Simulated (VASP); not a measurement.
Computed with PBEsol GGA, VASP's PBE PAW potentials (set 64) (plane waves; VASP).

VASP ran on this input.

### POSCAR
```
BaTiO3
1.0
  3.9286893259   0.0000000000   0.0000000000
  0.0000000000   3.9289643830   0.0000000000
  0.0000000000   0.0000000000   4.1196241985
Ba Ti O
1 1 3
Cartesian
  0.0000000000   0.0000000000   0.0318855242
  1.9643446630   1.9644821915   2.1666077078
  1.9643446630   1.9644821915   4.0004731972
  0.0000000000   1.9644821915   2.0014719629
  1.9643446630   0.0000000000   2.0013001025
```

**INCAR**
```
ALGO = Normal
EDIFF = 1E-6
ENCUT = 520
GGA = PS
ISIF = 2
ISMEAR = 0
LASPH = T
LCHARG = F
LMAXMIX = 4
LORBIT = 11
LREAL = F
LWAVE = T
NELM = 100
PREC = Accurate
SIGMA = 0.05
SYSTEM = BaTiO3
```

**KPOINTS_OPT**
```
k-points along high-symmetry lines
15
Line-mode
Reciprocal
  0.000000   0.000000   0.000000 ! GAMMA
  0.500000   0.500000   0.000000 ! S

  0.000000   0.000000   0.000000 ! GAMMA
  0.000000   0.000000   0.500000 ! Z

  0.000000   0.000000   0.000000 ! GAMMA
  0.500000   0.000000   0.000000 ! X

  0.000000   0.000000   0.000000 ! GAMMA
  0.000000   0.500000   0.000000 ! Y

  0.000000   0.000000   0.000000 ! GAMMA
  0.500000   0.000000   0.500000 ! U

  0.000000   0.000000   0.000000 ! GAMMA
  0.000000   0.500000   0.500000 ! T

  0.500000   0.500000   0.000000 ! S
  0.500000   0.500000   0.500000 ! R

  0.000000   0.000000   0.500000 ! Z
  0.500000   0.500000   0.500000 ! R
```

### KPOINTS
```
Automatic mesh
0
G
6 6 6
0 0 0
```

POTCAR, in this order: Ba_sv Ti_sv O (PBE.64 set). Program: vasp_std.

Output

OSZICAR:
```
       N       E                     dE             d eps       ncg     rms          rms(c)
DAV:   1     0.456297638340E+03    0.45630E+03   -0.21462E+04  3072   0.181E+03
DAV:   2    -0.137951826277E+00   -0.45644E+03   -0.44929E+03  3720   0.493E+02
DAV:   3    -0.497740636309E+02   -0.49636E+02   -0.48267E+02  4536   0.150E+02
DAV:   4    -0.518939299231E+02   -0.21199E+01   -0.21188E+01  4376   0.288E+01
DAV:   5    -0.519575200917E+02   -0.63590E-01   -0.63588E-01  4312   0.393E+00    0.244E+01
DAV:   6    -0.421549304602E+02    0.98026E+01   -0.68689E+01  4824   0.783E+01    0.103E+01
DAV:   7    -0.421350467960E+02    0.19884E-01   -0.10963E+01  4040   0.247E+01    0.703E+00
DAV:   8    -0.419996174202E+02    0.13543E+00   -0.13953E+00  4192   0.119E+01    0.231E+00
DAV:   9    -0.419984943368E+02    0.11231E-02   -0.20934E-01  3800   0.363E+00    0.963E-01
DAV:  10    -0.419942322293E+02    0.42621E-02   -0.86670E-02  4256   0.238E+00    0.603E-01
DAV:  11    -0.419904290598E+02    0.38032E-02   -0.35486E-02  4528   0.139E+00    0.162E-01
DAV:  12    -0.419900793307E+02    0.34973E-03   -0.26354E-03  3760   0.482E-01    0.372E-02
DAV:  13    -0.419901718268E+02   -0.92496E-04   -0.11251E-03  4376   0.288E-01    0.810E-02
DAV:  14    -0.419900772667E+02    0.94560E-04   -0.40177E-04  4168   0.156E-01    0.141E-02
DAV:  15    -0.419900759819E+02    0.12848E-05   -0.27648E-05  4320   0.351E-02    0.280E-03
DAV:  16    -0.419900763133E+02   -0.33133E-06   -0.39753E-06  3368   0.203E-02
   1 F= -.41990076E+02 E0= -.41990076E+02  d E =-.228465E-15
       N       E                     dE             ncg
       N       E                     dE             ncg
```

### OUTCAR
```
------------------------ aborting loop because EDIFF is reached ----------------------------------------
  FORCE on cell =-STRESS in cart. coord.  units (eV):
  Direction    XX          YY          ZZ          XY          YZ          ZX
  --------------------------------------------------------------------------------------
  Total        1.2229229      1.2161364      0.0738074      0.0000000      0.0000000      0.0000000
  in kB       30.8124534     30.6414624      1.8596329      0.0000000      0.0000000      0.0000000
  external PRESSURE =      21.1045163 kB  Pullay stress =       0.0000000 kB
  volume of cell :       63.59
      direct lattice vectors                 reciprocal lattice vectors
     3.928689326  0.000000000  0.000000000     0.254537816  0.000000000  0.000000000
     0.000000000  3.928964383  0.000000000     0.000000000  0.254519996  0.000000000
     0.000000000  0.000000000  4.119624199     0.000000000  0.000000000  0.242740588
 POSITION                                       TOTAL-FORCE (eV/Angst)
 -----------------------------------------------------------------------------------
      0.00000      0.00000      0.03189         0.000000      0.000000      0.005480
      1.96434      1.96448      2.16661         0.000000      0.000000      0.006497
      1.96434      1.96448      4.00047         0.000000      0.000000     -0.001355
      0.00000      1.96448      2.00147         0.000000      0.000000     -0.005918
      1.96434      0.00000      2.00130         0.000000      0.000000     -0.004704
 -----------------------------------------------------------------------------------
    total drift:                                0.000000      0.000000     -0.000681
  FREE ENERGIE OF THE ION-ELECTRON SYSTEM (eV)
  ---------------------------------------------------
  free  energy   TOTEN  =       -41.9900763133 eV

  energy  without entropy=      -41.9900763133  energy(sigma->0) =      -41.99007631

 total charge

# of ion       s       p       d       tot
------------------------------------------
    1        2.004   5.635   0.345   7.984
    2        2.228   6.291   1.798  10.317
    3        1.564   3.450   0.000   5.014
    4        1.560   3.460   0.000   5.020
    5        1.560   3.460   0.000   5.020
--------------------------------------------------
tot          8.916  22.297   2.143  33.356
```
(Selected blocks of OUTCAR.)

The compound is BaTiO3 in the tetragonal perovskite structure. This cell is a film held at an in-plane strain of -1 % and -1 %.
